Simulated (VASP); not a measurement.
A convergence study with VASP on CdI2 (1T layered): one setting is varied, all else stays as given below, so the limit is that of these other settings. ε∞ is the independent-particle value.

```yaml
crystal:
  lattice:
    - [2.12000, -3.67195, 0.00000]
    - [2.12000, 3.67195, 0.00000]
    - [0.00000, 0.00000, 6.86000]
  atoms:
    - { symbol: Cd, position: [0.00000, 0.00000, 0.00000] }
    - { symbol: I, position: [0.33333, 0.66667, 0.24900] }
    - { symbol: I, position: [0.66667, 0.33333, 0.75100] }
```

Level of theory: PBE GGA, VASP's PBE PAW potentials (set 64) (plane waves; VASP 6.6.1). The tightest run used: 550 eV cut-off, 5×5×3 Γ-centred mesh, Gaussian smearing of 0.050 eV, potentials Cd I.

### Question
The settings run are NBANDS = 14; NBANDS = 15; NBANDS = 17; NBANDS = 21; NBANDS = 29; NBANDS = 45; NBANDS = 77; NBANDS = 141. From which on does the mean ε∞ stay within 0.3  of the tightest run?

### Answer
From NBANDS = 29 on: it is off by 0.11 there and by no more than 0.3 in any finer run, while NBANDS = 21 is off by 0.31.
| setting | mean ε∞ | bands | difference judged () |
|---|---|---|---|
| NBANDS = 14 | 3.20 | 14 | 2.96 |
| NBANDS = 15 | 4.37 | 15 | 1.79 |
| NBANDS = 17 | 5.23 | 17 | 0.92 |
| NBANDS = 21 | 5.84 | 21 | 0.31 |
| NBANDS = 29 | 6.05 | 29 | 0.11 |
| NBANDS = 45 | 6.11 | 45 | 0.05 |
| NBANDS = 77 | 6.13 | 77 | 0.02 |
| NBANDS = 141 | 6.16 | 141 | 0.00 |

The compound is CdI2 in the 1T layered structure. The cell was not relaxed at this level.
